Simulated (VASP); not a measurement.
Given:

```xyz
3
Lattice="0.0000 3.0431 2.9509 3.0475 0.0000 2.9509 3.0475 3.0431 0.0000" Properties=species:S:1:pos:R:3 pbc="T T T"
Pb     0.0000     0.0000     0.0000
F      1.5237     1.5216     1.4754
F      4.6501     4.5647     4.4263
```

Method: PBE GGA, VASP's PBE PAW potentials (set 64) (plane waves; VASP). Settings: 520 eV cut-off, 6×6×6 Γ-centred mesh, Gaussian smearing of 0.050 eV, potentials Pb_d F.

Q: Which forces act on the atoms, in eV/Å?

A: 
```
atom      Fx     Fy     Fz
----  ------  -----  -----
Pb1    0.032  0.000  0.000
F2     0.125  0.000  0.000
F3    -0.157  0.000  0.000
```

Q: Give the stress tensor in GPa (positive for a compressed cell).

A: 
```
-1.55   0.00   0.00
 0.00  -1.53   0.42
 0.00   0.42   0.12
```
The pressure is its mean diagonal, -0.99 GPa.

The compound is PbF2 in the fluorite structure, the β form. The cell was not relaxed at this level, atoms are displaced from their ideal sites.
